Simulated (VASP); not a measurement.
```xyz
2
Lattice="0.0000 3.2142 3.2142 3.2142 0.0000 3.2142 3.2142 3.2142 0.0000" Properties=species:S:1:pos:R:3 pbc="T T T"
Sn     6.4285     3.2142     3.2142
Sn     1.6071     1.6071     1.6071
```

Method: r2SCAN meta-GGA, VASP's PBE PAW potentials (set 64) (plane waves; VASP). Numerical set-up: 520 eV cut-off, 10×10×10 Γ-centred mesh, first-order Methfessel-Paxton smearing of 0.10 eV, potentials Sn_d.

Q: Give the stress tensor in GPa (positive for a compressed cell).

A: 
```
3.17  0.00  0.00
0.00  3.17  0.00
0.00  0.00  3.17
```
The pressure is its mean diagonal, 3.17 GPa.

The compound is Sn in the diamond structure, grey tin, stable below 13 °C. This cell is one point of a volume scan, at 0.94 of the reference volume.
